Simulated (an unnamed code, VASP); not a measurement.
# Cross-check of Si6H (H-terminated Si(111)) between VASP and the unnamed code, part 2 of 2

Wanted: the spread between two codes on one cell, functional and k mesh.  The structure shown is the end of the VASP relaxation below.

VASP 6.6.1 and the unnamed code.

So far: Set-up; VASP: relaxation, PBE.

### Step 3. The unnamed code: single point, PBE

Level of this step: the unnamed code beside VASP: Kohn-Sham DFT, plane waves, PBE (unnamed code).

The unnamed code runs on its default PAW (the set named soft_2) files.

The same cell, functional, mesh and smearing now go to the unnamed code, which takes its cutoff from its data sets.

input.yaml

```yaml
crystal:
  lattice:
    - [3.86694683, 0.0, 0.0]
    - [1.93347342, 3.34887419, 0.0]
    - [0.0, 0.0, 35.51608155]
  atoms:
    - { symbol: Si, position: [0.0, 0.0, 0.26725808] }
    - { symbol: Si, position: [0.33333333, 0.33333333, 0.28875299] }
    - { symbol: Si, position: [0.33333333, 0.33333333, 0.3554642] }
    - { symbol: Si, position: [0.66666667, 0.66666667, 0.37774163] }
    - { symbol: Si, position: [0.66666667, 0.66666667, 0.44442871] }
    - { symbol: Si, position: [0.0, 0.0, 0.46668448] }
    - { symbol: Si, position: [0.0, 0.0, 0.53331552] }
    - { symbol: Si, position: [0.33333333, 0.33333333, 0.55557129] }
    - { symbol: Si, position: [0.33333333, 0.33333333, 0.62225837] }
    - { symbol: Si, position: [0.66666667, 0.66666667, 0.6445358] }
    - { symbol: Si, position: [0.66666667, 0.66666667, 0.71124701] }
    - { symbol: Si, position: [0.0, 0.0, 0.73274192] }
    - { symbol: H, position: [0.0, 0.0, 0.22484041] }
    - { symbol: H, position: [0.0, 0.0, 0.77515959] }
hamiltonian:
  xc: pbe
  pseudopotentials: { kind: paw }
kpoints:
  mp_grid: { grid: [9, 9, 1] }
scf:
  occupations: { method: gaussian, width: 0.03 }
  n_extra_bands: 7
efield:
  axis: 3
  dipole_correction: true
  ramp_width: 0.04
output:
  forces: true
  eigenvalues: true
```

Launch:

```sh
$ dft run input.yaml --threads 4 --pin off --max-ram 9216MiB --backend cpu --events-out ev --progress --plain --runs-dir out
```

Numbers of over 12 decimals in the logs are rounded to 6 here.

The program printed:

```text
scf.n_extra_bands = 7 over 25 filled bands (N_el = 50.0): the run solves 32 bands
Engine: dft, aarch64-unknown-linux-gnu
Pseudopotentials: kind: paw
Pseudopotential: Si, paw, valence charge 4, recommended cutoff 420 eV (normal), Si.paw
Pseudopotential: H, paw, valence charge 1, recommended cutoff 420 eV (normal), H.paw
Functional definition: PBE
  parameter kappa = 0.804
  parameter beta = 0.066725
  exchange = pbe_x(kappa = kappa, mu = beta*pi^2/3)
  correlation = pbe_c(beta = beta)
Crystal: 14 atoms, lattice volume = 459.930 Å³
Basis set: ecut = 420 eV, 9095 PW (Γ), exchange–correlation on 54×54×480 points (8 copies of the dense FFT grid, shifted against one another)
Bands: 32, of which v1, the nominal top of the filled ones, is band 25 counted from 1 (24 counted from 0)
Symmetry: 6 space group operations
k-points: 12 of 81 (time reversal used)
Non-local potential: Si, projectors of the file, l = 0: 2, l = 1: 2, l = 2: 2
Non-local potential: H, projectors of the file, l = 0: 2, l = 1: 1
PAW form: soft (Blöchl's): semilocal exchange-correlation on the pseudo side does not see the compensation charge
PAW one-centre angular grid: Si, 110 points (default); XC on 64 Gauss nodes
PAW one-centre angular grid: H, 110 points (default); XC on 64 Gauss nodes
Initial density: superposition of atomic densities (neutral atoms: chi_scale 0, normalization atom), corrected by the library's trained network
Initial wavefunctions: pseudopotential atomic-orbital guess
Functional: x = pbe(κ = 0.804, μ = 0.219515), c = pbe(β = 0.066725)
SCF iter   1: F=—  HF=-7661.307035 eV  |F-HF|=—  |Δ(HF+E_count)|=         —  Δρ=1.78e-3  dr2=1.66e-1  ethr=1.77e-3  p=0.000 e·Å  D=1.19e-14 V/Å  ΔV_dip=-0.00 eV  dr2_dipole=4.45e-7  V_vac-E_F(+/−)=3.85/3.85 eV  ⟨swp⟩=10.8  Hψ=2556  notcnv=0
efield: sawtooth ramp at fractional position 0.9800 (placed from the atoms, in the widest stretch of the axis that holds none; the zero of the levels goes with the place), width 0.0400; the density the first Hamiltonian is built on has a dipole p = 0.000 e·Å; the dipole correction subtracts the counter field D = 1.19e-14 V/Å, which shifts the + side's vacuum level by -0.00 eV against the − side's; the planar-averaged density in the ramp window peaks in size at 2.6e-6 e/Å³
preconditioner: auto → Resta (q_TF=auto, 1.885 Å⁻¹)  ε∞=3.8  [insulator: Δε(μ)=0.854 eV  Ē_g=7.322 eV  σ=0.030 eV  W_gap=1.00  n_scr=38 (ndim 8)  ℏωp=12.2 eV  f_vac=0.408  D(μ)=0.00/eV (n_scr^D=0)  ε∞_Penn≈3.8  vacuum switching on, ρ_ref=3.9e-3 e/Å³]
SCF iter   2: F=—  HF=-7661.288794 eV  |F-HF|=—  |Δ(HF+E_count)|=   1.82e-2  Δρ=6.87e-4  dr2=1.38e-2  ethr=3.32e-4  p=0.000 e·Å  D=7.88e-5 V/Å  ΔV_dip=-0.00 eV  dr2_dipole=1.05e-6  V_vac-E_F(+/−)=4.29/4.30 eV  ⟨swp⟩=3.4  Hψ=629  notcnv=0  defer=23
SCF iter   3: F=—  HF=-7661.288012 eV  |F-HF|=—  |Δ(HF+E_count)|=   7.82e-4  Δρ=3.64e-4  dr2=1.21e-3  ethr=2.76e-5  p=-0.000 e·Å  D=-1.96e-5 V/Å  ΔV_dip=0.00 eV  dr2_dipole=7.30e-8  V_vac-E_F(+/−)=4.23/4.23 eV  ⟨swp⟩=2.4  Hψ=529  notcnv=0  defer=24
SCF iter   4: F=—  HF=-7661.288281 eV  |F-HF|=—  |Δ(HF+E_count)|=   2.69e-4  Δρ=1.67e-4  dr2=2.66e-4  ethr=2.42e-6  p=0.000 e·Å  D=2.48e-5 V/Å  ΔV_dip=-0.00 eV  dr2_dipole=1.33e-7  V_vac-E_F(+/−)=4.27/4.27 eV  ⟨swp⟩=2.1  Hψ=568  notcnv=0  defer=24
SCF iter   5: F=—  HF=-7661.288376 eV  |F-HF|=—  |Δ(HF+E_count)|=   9.54e-5  Δρ=3.43e-5  dr2=1.80e-5  ethr=5.32e-7  p=-0.000 e·Å  D=-5.77e-5 V/Å  ΔV_dip=0.00 eV  dr2_dipole=7.06e-7  V_vac-E_F(+/−)=4.29/4.29 eV  ⟨swp⟩=2.3  Hψ=619  notcnv=0  defer=24
SCF iter   6: F=—  HF=-7661.288464 eV  |F-HF|=—  |Δ(HF+E_count)|=   8.81e-5  Δρ=1.57e-5  dr2=4.00e-6  ethr=3.60e-8  p=0.000 e·Å  D=9.18e-5 V/Å  ΔV_dip=-0.00 eV  dr2_dipole=1.71e-6  V_vac-E_F(+/−)=4.29/4.30 eV  ⟨swp⟩=2.2  Hψ=616  notcnv=0  defer=24
SCF iter   7: F=—  HF=-7661.288465 eV  |F-HF|=—  |Δ(HF+E_count)|=   7.47e-7  Δρ=7.45e-6  dr2=2.93e-6  ethr=8.01e-9  p=-0.000 e·Å  D=-1.02e-4 V/Å  ΔV_dip=0.00 eV  dr2_dipole=2.02e-6  V_vac-E_F(+/−)=4.30/4.30 eV  ⟨swp⟩=2.2  Hψ=572  notcnv=0  defer=24
SCF iter   8: F=—  HF=-7661.288465 eV  |F-HF|=—  |Δ(HF+E_count)|=   3.40e-7  Δρ=2.61e-6  dr2=1.41e-7  ethr=5.86e-9  p=-0.000 e·Å  D=-1.45e-5 V/Å  ΔV_dip=0.00 eV  dr2_dipole=4.71e-8  V_vac-E_F(+/−)=4.30/4.30 eV  ⟨swp⟩=1.8  Hψ=391  notcnv=0  defer=24
SCF iter   9: F=-7661.288465 eV  HF=-7661.288465 eV  |F-HF|=2.14e-9  |Δ(HF+E_count)|=   2.48e-9  Δρ=6.05e-7  dr2=3.58e-9  ethr=2.00e-10  p=-0.000 e·Å  D=-1.86e-6 V/Å  ΔV_dip=0.00 eV  dr2_dipole=3.23e-10  V_vac-E_F(+/−)=4.30/4.30 eV  ⟨swp⟩=15.0  Hψ=2095  notcnv=0
SCF 1 converged in 9 iterations: F = -7661.288465 eV  dr2 = 3.58e-9
  greatest PAW one-centre occupation: 0.633 electrons in one spin orbital (limit 2), on the Si atom at site 6 (counted from 0), in its partial waves of l = 0
SCF converged after 9 iterations
Free energy (F): -7661.288465 eV
Harris-Foulkes:  -7661.288465 eV  (|F-HF|=2.14e-9)
Internal energy: -7661.288465 eV  (E = F + TS)
E sigma→0 (E₀):  -7661.288465 eV
Fermi energy:    1.473079 eV
Dipole field:    D = 0.000014 V/Å  (p = 0.000036 e·Å, saw-weighted, corrected)
Work function:   Φ+ = 4.2981 eV   Φ− = 4.2986 eV
Levels:          The Fermi level and band energies are counted from a zero that moves with the ramp; work functions are not
--- Per-component energies (eV) ---
  E_band       = -194.561298
  E_kinetic    = 507.547538
  E_local      = -21056.585986  (includes V_loc(G=0)·N_el)
  E_nonlocal   = 313.766835
  E_hartree    = 10326.460178
  E_xc         = -678.054434
  E_vxc        = -581.141482  (∫ρ·V_xc dr)
  E_paw        = -6154.486228  (= ΣΔE_a)
  E_vpaw       = -31.068565  (= ΣTr[D̂ρ^β])
  E_aug_tail   = -0.002356  (compensation charges beyond the density's cutoff)
  E_efield     = 0.000000  (sawtooth field / dipole correction)
  E_vefield    = 0.000000  (∫n·V_field dr)
  E_ewald      = 9080.065988
  E_smearing   = -0.000000  (= −TS)
  E_closure    = -0.000000  (closes the sum)
  Σ components = -7661.288465   (vs F -7661.288465, Δ=0.00e0)
--- Forces (eV/Å), atoms counted from 1 ---
  atom   1  Si     0.00000000    -0.00000000    -0.00787619
  atom   2  Si    -0.00000000     0.00000000     0.01839252
  atom   3  Si     0.00000000    -0.00000000    -0.02517391
  atom   4  Si    -0.00000000     0.00000000    -0.00295241
  atom   5  Si     0.00000000    -0.00000000    -0.00219946
  atom   6  Si    -0.00000000     0.00000000    -0.01914096
  atom   7  Si     0.00000000    -0.00000000     0.01914372
  atom   8  Si    -0.00000000     0.00000000     0.00221338
  atom   9  Si     0.00000000    -0.00000000     0.00294233
  atom  10  Si    -0.00000000     0.00000000     0.02517942
  atom  11  Si     0.00000000    -0.00000000    -0.01839639
  atom  12  Si    -0.00000000     0.00000000     0.00786233
  atom  13  H      0.00000000     0.00000000     0.02519172
  atom  14  H     -0.00000000    -0.00000000    -0.02518922
  max |Σ_I F_I| component: 3.12e-6 eV/Å
--- Band table (eV; the first three rows and the last of 12) ---
  k-point 0: bands = [... 21 lower, 0.8369, 0.8369, 1.0442, 1.0442, 2.6229, 2.7426, 2.9390, 3.1961, ... 3 higher]
  k-point 1: bands = [... 21 lower, 0.3449, 0.5263, 0.6486, 0.8776, 3.2821, 3.2956, 3.3870, 3.4798, ... 3 higher]
  k-point 2: bands = [... 21 lower, -0.1282, 0.2117, 0.2129, 0.4711, 2.5494, 2.7903, 3.0024, 3.3272, ... 3 higher]
  k-point 11: bands = [... 21 lower, -1.4130, -1.2013, -1.0936, -1.0936, 3.0075, 3.0487, 3.0487, 3.8375, ... 3 higher]
```

It took 6.9 s on 4 threads of Arm Neoverse V2, shared host; peak memory 0.73 GiB.

### Step 4. Differences

Known differences besides the PAW data sets themselves: the cutoff is 420 eV in the unnamed code and 320 eV in VASP (PREC = Normal, projectors in real space); VASP leaves aspherical gradient terms in its spheres out (LASPH is not set), the unnamed code keeps them. Total energies have different zeros and are not compared.

Compared:

```
              quantity  unnamed  VASP  difference
gap on the k mesh (eV)   0.859  0.863      -0.005
```

At this near-relaxed geometry the largest component of a force difference is 36 meV/Å.

### Step 5. VASP: band structure, PBE

The same path points are solved in both programs, so levels can be compared one by one.

INCAR

```
SYSTEM = Si6H
PREC = Normal
ENCUT = 320
EDIFF = 1E-06
NELM = 120
ISMEAR = 0
SIGMA = 0.03
LREAL = Auto
ALGO = Fast
GGA = PE
NBANDS = 39
LORBIT = 11
LWAVE = .FALSE.
LCHARG = .TRUE.
KPAR = 4
IDIPOL = 3
LDIPOL = .TRUE.
DIPOL = 0.5 0.5 0.5
LVHAR = .TRUE.
LVACPOTAV = .TRUE.
NEDOS = 1500
```

POSCAR

```
Si6H
1.0
    3.8669468306      0.0000000000      0.0000000000
    1.9334734153      3.3488741904      0.0000000000
    0.0000000000      0.0000000000     35.5160815455
Si H
12 2
Direct
    0.0000000000      0.0000000000      0.2672580822
    0.3333333300      0.3333333300      0.2887529934
    0.3333333300      0.3333333300      0.3554642025
    0.6666666700      0.6666666700      0.3777416293
    0.6666666700      0.6666666700      0.4444287051
    0.0000000000      0.0000000000      0.4666844773
    0.0000000000      0.0000000000      0.5333155227
    0.3333333300      0.3333333300      0.5555712949
    0.3333333300      0.3333333300      0.6222583707
    0.6666666700      0.6666666700      0.6445357975
    0.6666666700      0.6666666700      0.7112470066
    0.0000000000      0.0000000000      0.7327419178
    0.0000000000      0.0000000000      0.2248404147
    0.0000000000      0.0000000000      0.7751595853
```

KPOINTS

```
Automatic mesh
0
Gamma
9 9 1
0 0 0
```

KPOINTS_OPT

```
Line mode
14
Line-mode
Reciprocal
  0.00000000   0.00000000   0.00000000 GAMMA
  0.00000000  -0.50000000   0.00000000 M

  0.00000000  -0.50000000   0.00000000 M
  0.33333333  -0.33333333   0.00000000 K

  0.33333333  -0.33333333   0.00000000 K
  0.00000000   0.00000000   0.00000000 GAMMA
```

PAW data sets: Si and H (PBE family, release 64).

Launch:

```sh
$ mpirun -np 4 vasp_std
```

The program printed:

```text
[... set-up lines as in an earlier step ...]
 entering main loop
       N       E                     dE             d eps       ncg     rms          rms(c)
DAV:   1     0.141558784208E+03    0.14156E+03   -0.13270E+04   936   0.669E+02
DAV:   2    -0.595929221832E+02   -0.20115E+03   -0.19253E+03  1300   0.149E+02
DAV:   3    -0.727983117732E+02   -0.13205E+02   -0.13020E+02  1099   0.372E+01
DAV:   4    -0.732617127348E+02   -0.46340E+00   -0.46202E+00  1386   0.831E+00
[...]
RMM:  23    -0.716660338530E+02   -0.66166E-05   -0.26948E-07   650   0.141E-03    0.908E-04
RMM:  24    -0.716660360168E+02   -0.21638E-05   -0.13224E-07   570   0.113E-03    0.650E-04
RMM:  25    -0.716660368131E+02   -0.79634E-06   -0.36047E-08   411   0.933E-04
 -----------------------------------------------------------------------------
|                                                                             |
|           W    W    AA    RRRRR   N    N  II  N    N   GGGG   !!!           |
|           W    W   A  A   R    R  NN   N  II  NN   N  G    G  !!!           |
[...]
-----------------------------------------------------------------------------

   1 F= -.71666037E+02 E0= -.71666037E+02  d E =-.128002E-11
 Start KPOINTS_OPT (optional k-point list driver)
k-point batch [1-12\42]
       N       E                     dE             ncg
DAV:   1     0.319982444275E+03   -0.46375E+04      944
DAV:   2    -0.201873672377E+04   -0.23387E+04     1223
DAV:   3    -0.221287840942E+04   -0.19414E+03     1168
DAV:   4    -0.222094342628E+04   -0.80650E+01     1425
[...]
DAV:   8    -0.222112241156E+04   -0.21303E-04     1321
DAV:   9    -0.222112241283E+04   -0.12688E-05      963
DAV:  10    -0.222112241297E+04   -0.13823E-06      833
[...]
k-point batch [37-42\42]
       N       E                     dE             ncg
DAV:   1     0.592461769685E+04   -0.45002E+03      468
DAV:   2     0.471692262707E+04   -0.12077E+04      636
DAV:   3     0.461081512727E+04   -0.10611E+03      616
DAV:   4     0.460685712254E+04   -0.39580E+01      728
DAV:   5     0.460674523217E+04   -0.11189E+00      674
DAV:   6     0.460674055253E+04   -0.46796E-02      760
DAV:   7     0.460674039451E+04   -0.15802E-03      674
DAV:   8     0.460674038555E+04   -0.89603E-05      672
DAV:   9     0.460674038498E+04   -0.57068E-06      498
```

From OUTCAR (step 5):

```text
  Total       -0.3806603     -0.3806603     -0.8052257      0.0000000      0.0000000      0.0000000
  in kB       -1.3260384     -1.3260384     -2.8050212      0.0000000      0.0000000      0.0000000
  external PRESSURE =      -1.8190327 kB  Pullay stress =       0.0000000 kB

 POSITION                                       TOTAL-FORCE (eV/Angst)
 -----------------------------------------------------------------------------------
      0.00000      0.00000      9.49196        -0.000000     -0.000000      0.029061
      1.93347      1.11629     10.25537        -0.000000      0.000000     -0.002994
      1.93347      1.11629     12.62470        -0.000000     -0.000000     -0.017859
      3.86695      2.23258     13.41590        -0.000000      0.000000     -0.014607
      3.86695      2.23258     15.78437         0.000000      0.000000     -0.004466
      0.00000      0.00000     16.57480        -0.000000      0.000000     -0.000024
      0.00000      0.00000     18.94128        -0.000000      0.000000      0.000024
      1.93347      1.11629     19.73172         0.000000     -0.000000      0.004466
      1.93347      1.11629     22.10018         0.000000     -0.000000      0.014607
      3.86695      2.23258     22.89139         0.000000      0.000000      0.017859
      3.86695      2.23258     25.26071        -0.000000     -0.000000      0.002994
      0.00000      0.00000     26.02412         0.000000      0.000000     -0.029061
      0.00000      0.00000      7.98545         0.000000      0.000000      0.014237
      0.00000      0.00000     27.53063        -0.000000     -0.000000     -0.014237
 -----------------------------------------------------------------------------------
    total drift:                                0.000000     -0.000000      0.000000

  FREE ENERGIE OF THE ION-ELECTRON SYSTEM (eV)
  ---------------------------------------------------
  free  energy   TOTEN  =       -71.6660368131 eV

  energy  without entropy=      -71.6660368131  energy(sigma->0) =      -71.66603681

[... 2 parts as in an earlier step ...]

[... 1 further part left out ...]
[key lines of the parts left out:]
E-fermi :   0.9577
```

### Step 6. The unnamed code: band structure, PBE

The same cell, functional, mesh and smearing now go to the unnamed code, which takes its cutoff from its data sets.

input.yaml

```yaml
crystal:
  lattice:
    - [3.8669468306, 0.0, 0.0]
    - [1.9334734153, 3.3488741904, 0.0]
    - [0.0, 0.0, 35.5160815455]
  atoms:
    - { symbol: Si, position: [0.0, 0.0, 0.2672580822] }
    - { symbol: Si, position: [0.33333333, 0.33333333, 0.2887529934] }
    - { symbol: Si, position: [0.33333333, 0.33333333, 0.3554642025] }
    - { symbol: Si, position: [0.66666667, 0.66666667, 0.3777416293] }
    - { symbol: Si, position: [0.66666667, 0.66666667, 0.4444287051] }
    - { symbol: Si, position: [0.0, 0.0, 0.4666844773] }
    - { symbol: Si, position: [0.0, 0.0, 0.5333155227] }
    - { symbol: Si, position: [0.33333333, 0.33333333, 0.5555712949] }
    - { symbol: Si, position: [0.33333333, 0.33333333, 0.6222583707] }
    - { symbol: Si, position: [0.66666667, 0.66666667, 0.6445357975] }
    - { symbol: Si, position: [0.66666667, 0.66666667, 0.7112470066] }
    - { symbol: Si, position: [0.0, 0.0, 0.7327419178] }
    - { symbol: H, position: [0.0, 0.0, 0.2248404147] }
    - { symbol: H, position: [0.0, 0.0, 0.7751595853] }
hamiltonian:
  xc: pbe
  pseudopotentials: { kind: paw }
kpoints:
  mp_grid: { grid: [9, 9, 1] }
  band_path:
    path:
      - [0.0, 0.0, 0.0]
      - [0.0, -0.03846, 0.0]
      - [0.0, -0.07692, 0.0]
      - [0.0, -0.15385, 0.0]
      - [0.0, -0.19231, 0.0]
      - [0.0, -0.26923, 0.0]
      - [0.0, -0.30769, 0.0]
      - [0.0, -0.34615, 0.0]
      - [0.0, -0.42308, 0.0]
      - [0.0, -0.46154, 0.0]
      - [0.0, -0.5, 0.0]
      - [0.02564, -0.48718, 0.0]
      - [0.05128, -0.47436, 0.0]
      - [0.10256, -0.44872, 0.0]
      - [0.12821, -0.4359, 0.0]
      - [0.17949, -0.41026, 0.0]
      - [0.20513, -0.39744, 0.0]
      - [0.25641, -0.37179, 0.0]
      - [0.28205, -0.35897, 0.0]
      - [0.30769, -0.34615, 0.0]
      - [0.33333, -0.33333, 0.0]
      - [0.30769, -0.30769, 0.0]
      - [0.25641, -0.25641, 0.0]
      - [0.23077, -0.23077, 0.0]
      - [0.20513, -0.20513, 0.0]
      - [0.15385, -0.15385, 0.0]
      - [0.12821, -0.12821, 0.0]
      - [0.07692, -0.07692, 0.0]
      - [0.05128, -0.05128, 0.0]
      - [0.0, 0.0, 0.0]
    npoints: 1
scf:
  occupations: { method: gaussian, width: 0.03 }
  n_extra_bands: 13
efield:
  axis: 3
  dipole_correction: true
  ramp_width: 0.04
output:
  forces: true
  eigenvalues: true
  write_density: true
  write_potential: true
  elf: true
  volumetric_format: npy
```

Launch:

```sh
$ dft run input.yaml --threads 4 --pin off --max-ram 9216MiB --backend cpu --events-out ev --progress --plain --runs-dir out
```

The program printed:

```text
[...]
Crystal: 14 atoms, lattice volume = 459.930 Å³
Basis set: ecut = 420 eV, 9095 PW (Γ), exchange–correlation on 54×54×480 points (8 copies of the dense FFT grid, shifted against one another)
Bands: 38, of which v1, the nominal top of the filled ones, is band 25 counted from 1 (24 counted from 0)
Symmetry: 6 space group operations
[...]
k-point 0: bands = [... 21 lower, 0.8369, 0.8369, 1.0442, 1.0442, 2.6229, 2.7426, 2.9389, 3.1961, ... 9 higher]
  k-point 1: bands = [... 21 lower, 0.3449, 0.5263, 0.6486, 0.8776, 3.2821, 3.2955, 3.3870, 3.4798, ... 9 higher]
  k-point 2: bands = [... 21 lower, -0.1282, 0.2117, 0.2129, 0.4711, 2.5494, 2.7902, 3.0024, 3.3272, ... 9 higher]
  k-point 11: bands = [... 21 lower, -1.4130, -1.2014, -1.0937, -1.0937, 3.0075, 3.0486, 3.0487, 3.8375, ... 9 higher]
[key lines of the parts left out:]
SCF converged after 9 iterations
Free energy (F): -7661.288465 eV
Fermi energy:    1.473066 eV
Dipole field:    D = 0.000025 V/Å  (p = 0.000062 e·Å, saw-weighted, corrected)
Work function:   Φ+ = 4.2979 eV   Φ− = 4.2987 eV
```

Elapsed: 17 s, on 4 threads; peak memory 0.95 GiB.

### Step 7. Comparison

Both answers:

| quantity | unnamed code | VASP | difference |
| --- | --- | --- | --- |
| gap over the path points (eV) | 0.856 | 0.860 | -0.005 |

Levels at points of the path, from each program's valence-band top (eV; 4 filled, then empty):

```csv
k (reciprocal lattice),unnamed code,VASP
0.000 0.000 0.000,-0.21 -0.21 0.00 0.00 1.58 1.70 1.90,-0.21 -0.21 0.00 0.00 1.58 1.71 1.90
0.000 -0.038 0.000,-0.32 -0.23 -0.14 -0.02 1.72 1.84 2.03,-0.32 -0.23 -0.14 -0.02 1.73 1.85 2.04
0.000 -0.077 0.000,-0.50 -0.45 -0.30 -0.08 2.04 2.15 2.32,-0.50 -0.44 -0.30 -0.08 2.04 2.16 2.32
0.000 -0.154 0.000,-0.87 -0.62 -0.55 -0.31 1.95 2.15 2.23,-0.87 -0.62 -0.55 -0.31 1.96 2.16 2.24
0.000 -0.192 0.000,-1.04 -0.73 -0.71 -0.46 1.69 1.92 2.08,-1.04 -0.73 -0.71 -0.46 1.70 1.93 2.09
0.000 -0.269 0.000,-1.37 -1.02 -1.00 -0.75 1.25 1.50 1.78,-1.37 -1.02 -1.00 -0.75 1.25 1.51 1.78
0.000 -0.308 0.000,-1.51 -1.15 -1.12 -0.88 1.08 1.34 1.66,-1.51 -1.15 -1.12 -0.88 1.09 1.35 1.66
0.000 -0.346 0.000,-1.63 -1.27 -1.24 -1.00 0.96 1.22 1.57,-1.63 -1.27 -1.23 -1.00 0.96 1.23 1.57
0.000 -0.423 0.000,-1.79 -1.43 -1.39 -1.15 0.86 1.10 1.45,-1.79 -1.43 -1.39 -1.15 0.86 1.10 1.46
0.000 -0.462 0.000,-1.83 -1.47 -1.43 -1.19 0.87 1.08 1.27,-1.83 -1.47 -1.43 -1.19 0.87 1.08 1.27
```

At this near-relaxed geometry the largest component of a force difference is 37 meV/Å. Among the levels compared (up to four filled and three empty ones at each point), filled levels agree within 2 meV and empty ones within 6 meV.

### Step 8. Outcome

| Item | Value |
| --- | --- |
| difference in gap on the k mesh (single point, PBE) | -0.0045 eV |
| r.m.s. force difference (single point, PBE) | 11 meV/Å |
| difference in gap over the path points (band structure, PBE) | -0.0046 eV |
| r.m.s. force difference (band structure, PBE) | 11 meV/Å |

The r.m.s. force difference is 11 meV/Å (single point, PBE), within the 12 meV/Å picked in this series as the mark of a large difference. Differences of this kind measure data sets and numerical settings, not the functional's error against experiment.

[Lines on the potential files, build, host, timing and source positions are cut from VASP's logs without a mark.]

[Logs are printed without paths, hosts, clocks, repeated set-up lines and the standing remarks that a program may print on its own settings, such as how far it seeks lower states.]

[Hosts, paths, dates, database ids (printed as entryN), source tags and the programs' standing remarks are cut or masked in the printed files.]
